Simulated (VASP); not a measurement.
All values below come from LDA (Ceperley-Alder, Perdew-Zunger), VASP's LDA PAW potentials (set 64) (plane waves; VASP).

The input files of a VASP run:

**INCAR**
```
SYSTEM = Nb
PREC = Accurate
ENCUT = 300
EDIFF = 1E-6
NELM = 100
ALGO = Normal
LREAL = .FALSE.
LASPH = .TRUE.
ISMEAR = 0
SIGMA = 0.272
LMAXMIX = 4
LWAVE = .FALSE.
LCHARG = .FALSE.
ISIF = 2
LDIPOL = .TRUE.
IDIPOL = 3
DIPOL = 0.5 0.5 0.5
```

File KPOINTS:
```
K-points
0
Gamma
7 7 1
```

POSCAR:
```
Nb
1
    3.3176300000     0.0000000000     0.0000000000
    0.0000000000     3.3176300000     0.0000000000
    0.0000000000     0.0000000000    16.9764000000
Nb
4
Direct
 -0.0095680000   0.0136480000   0.4497310000
  0.4953810000   0.4834030000   0.3553750000
  0.0168550000  -0.0124470000   0.6461810000
  0.4973310000   0.5153960000   0.5487120000
```

POTCAR, in this order: Nb_sv (LDA.64 set). Program: vasp_std.

The run wrote:

File OUTCAR:
```
 ion  position               nearest neighbor table
   1  0.990  0.014  0.450-   2 2.77   2 2.79   4 2.87   4 2.88   2 2.89   4 2.90   4 2.90   2 2.91
  LATTYP: Found a simple tetragonal cell.
 ALAT       =     3.3176300000
 C/A-ratio  =     5.1170263110
 Subroutine PRICEL returns:
 Original cell was already a primitive cell.
 Subroutine GETGRP returns: Found  1 space group operations
The static configuration has the point symmetry C_1 .
The dynamic configuration has the point symmetry C_1 .
 Subroutine INISYM returns: Found  1 space group operations
 Subroutine IBZKPT returns following result:
 Found     25 irreducible k-points:

 Following reciprocal coordinates:
            Coordinates               Weight
  0.000000  0.000000  0.000000      1.000000
  0.142857  0.000000  0.000000      2.000000
  0.000000  0.142857  0.000000      2.000000
  0.285714  0.000000  0.000000      2.000000
  0.000000  0.285714  0.000000      2.000000
  0.428571  0.000000  0.000000      2.000000
  0.000000  0.428571  0.000000      2.000000
  0.142857  0.142857  0.000000      2.000000
 -0.142857  0.142857  0.000000      2.000000
...
```

OSZICAR:
```
       N       E                     dE             d eps       ncg     rms          rms(c)
DAV:   1     0.387414719512E+03    0.38741E+03   -0.24606E+04  2222   0.106E+03
DAV:   2    -0.295721348860E+01   -0.39037E+03   -0.38218E+03  2092   0.468E+02
DAV:   3    -0.418538903002E+02   -0.38897E+02   -0.38529E+02  2564   0.930E+01
DAV:   4    -0.457156166189E+02   -0.38617E+01   -0.38331E+01  2596   0.325E+01
DAV:   5    -0.461061675858E+02   -0.39055E+00   -0.38539E+00  2660   0.889E+00    0.147E+01
DAV:   6    -0.476713195156E+02   -0.15652E+01   -0.96838E+01  2412   0.441E+01    0.148E+01
DAV:   7    -0.434507065889E+02    0.42206E+01   -0.10573E+02  2300   0.333E+01    0.785E+00
DAV:   8    -0.437462247529E+02   -0.29552E+00   -0.50168E+01  2612   0.248E+01    0.733E+00
DAV:   9    -0.408455018884E+02    0.29007E+01   -0.13062E+01  2300   0.137E+01    0.326E+00
DAV:  10    -0.406902709045E+02    0.15523E+00   -0.15155E+00  2340   0.661E+00    0.194E+00
DAV:  11    -0.406481709678E+02    0.42100E-01   -0.40635E-01  2404   0.331E+00    0.992E-01
DAV:  12    -0.406475541308E+02    0.61684E-03   -0.89823E-02  2364   0.224E+00    0.406E-01
DAV:  13    -0.406430849121E+02    0.44692E-02   -0.29974E-02  2372   0.123E+00    0.106E-01
DAV:  14    -0.406432018951E+02   -0.11698E-03   -0.32966E-03  2812   0.366E-01    0.820E-02
DAV:  15    -0.406432214323E+02   -0.19537E-04   -0.63568E-04  2244   0.144E-01    0.566E-02
DAV:  16    -0.406432337052E+02   -0.12273E-04   -0.83679E-04  2572   0.132E-01    0.271E-02
DAV:  17    -0.406434376629E+02   -0.20396E-03   -0.72866E-04  2404   0.117E-01    0.415E-02
DAV:  18    -0.406436364579E+02   -0.19879E-03   -0.62371E-04  2292   0.109E-01    0.167E-02
DAV:  19    -0.406437313323E+02   -0.94874E-04   -0.55862E-05  2108   0.364E-02    0.759E-03
DAV:  20    -0.406438545338E+02   -0.12320E-03   -0.18179E-05  1682   0.245E-02    0.468E-03
DAV:  21    -0.406439321966E+02   -0.77663E-04   -0.12604E-05  1512   0.178E-02    0.386E-03
DAV:  22    -0.406439488829E+02   -0.16686E-04   -0.43217E-06  1500   0.105E-02    0.268E-03
DAV:  23    -0.406439525659E+02   -0.36830E-05   -0.65051E-07  1310   0.601E-03    0.179E-03
DAV:  24    -0.406439569097E+02   -0.43438E-05   -0.14144E-06  1316   0.459E-03    0.756E-04
DAV:  25    -0.406439571133E+02   -0.20351E-06   -0.25727E-07  1324   0.373E-03
   1 F= -.40643957E+02 E0= -.40507783E+02  d E =-.272349E+00
```

**OUTCAR**
```
------------------------ aborting loop because EDIFF is reached ----------------------------------------
  FORCE on cell =-STRESS in cart. coord.  units (eV):
  Direction    XX          YY          ZZ          XY          YZ          ZX
  --------------------------------------------------------------------------------------
  Total      -10.0740175    -10.0999080     -7.0401531      0.0321925     -0.0830695      0.0175697
  in kB      -86.3797186    -86.6017172    -60.3658316      0.2760349     -0.7122799      0.1506514
  external PRESSURE =     -77.7824224 kB  Pullay stress =       0.0000000 kB
  volume of cell :      186.85
      direct lattice vectors                 reciprocal lattice vectors
     3.317630000  0.000000000  0.000000000     0.301419990  0.000000000  0.000000000
     0.000000000  3.317630000  0.000000000     0.000000000  0.301419990  0.000000000
     0.000000000  0.000000000 16.976400000     0.000000000  0.000000000  0.058905304
 POSITION                                       TOTAL-FORCE (eV/Angst)
 -----------------------------------------------------------------------------------
      3.28589      0.04528      7.63481         0.096029     -0.078525     -0.020436
      1.64349      1.60375      6.03299        -0.052737      0.088978      1.220005
      0.05592      3.27634     10.96983         0.003515      0.047647     -1.405667
      1.64996      1.70989      9.31515        -0.046807     -0.058100      0.206098
 -----------------------------------------------------------------------------------
    total drift:                               -0.001319      0.000201     -0.000455
  FREE ENERGIE OF THE ION-ELECTRON SYSTEM (eV)
  ---------------------------------------------------
  free  energy   TOTEN  =       -40.6439571133 eV

  energy  without entropy=      -40.3716081400  energy(sigma->0) =      -40.50778263
```
(Selected blocks of OUTCAR.)

OUTCAR:
```
 val. band max:        2.1476600797   @ k =  -0.1429   0.4286   0.0000

 cond. band min:       2.1608017534   @ k =   0.0000   0.4286   0.0000


 Fermi energy:         2.1528060636

 k-point     1 :       0.0000    0.0000    0.0000
  band No.  band energies     occupation
      1     -52.6066      2.00000
      2     -52.5688      2.00000
      3     -52.0564      2.00000
      4     -51.8638      2.00000
      5     -28.9606      2.00000
      6     -28.9184      2.00000
      7     -28.7847      2.00000
      8     -28.7771      2.00000
      9     -28.7228      2.00000
     10     -28.7203      2.00000
     11     -28.4225      2.00000
     12     -28.2175      2.00000
     13     -28.2062      2.00000
     14     -27.9446      2.00000
     15     -27.8350      2.00000
     16     -27.8287      2.00000
     17      -3.2117      2.00000
     18      -1.6591      2.00000
     19      -1.3542      2.00000
     20      -1.1423      2.00000
     21      -0.4799      2.00000
     22      -0.1821      2.00000
     23       1.7544      1.96168
     24       2.0802      1.29421
     25       2.1661      0.94487
     26       2.2829      0.49890
     27       2.3407      0.32864
     28       2.4228      0.16031
     29       2.4999      0.07109
     30       2.7634      0.00150
     31       3.5576      0.00000

 k-point     2 :       0.1429    0.0000    0.0000
  band No.  band energies     occupation
      1     -52.5998      2.00000
      2     -52.5614      2.00000
      3     -52.0484      2.00000
      4     -51.8723      2.00000
      5     -28.9930      2.00000
      6     -28.9155      2.00000
      7     -28.8350      2.00000
      8     -28.8098      2.00000
      9     -28.7529      2.00000
     10     -28.7034      2.00000
     11     -28.3689      2.00000
     12     -28.2765      2.00000
     13     -28.2032      2.00000
     14     -27.9074      2.00000
     15     -27.8694      2.00000
     16     -27.8480      2.00000
     17      -2.8388      2.00000
...
```

At this cut-off the stress carries a Pulay error, which pulls relaxed volumes low. The cell holds a wide vacuum, so values per volume refer to the whole cell.

The cell is an unrelaxed four-layer (001) slab of bcc Nb with vacuum along c, its atoms slightly displaced from their ideal sites.
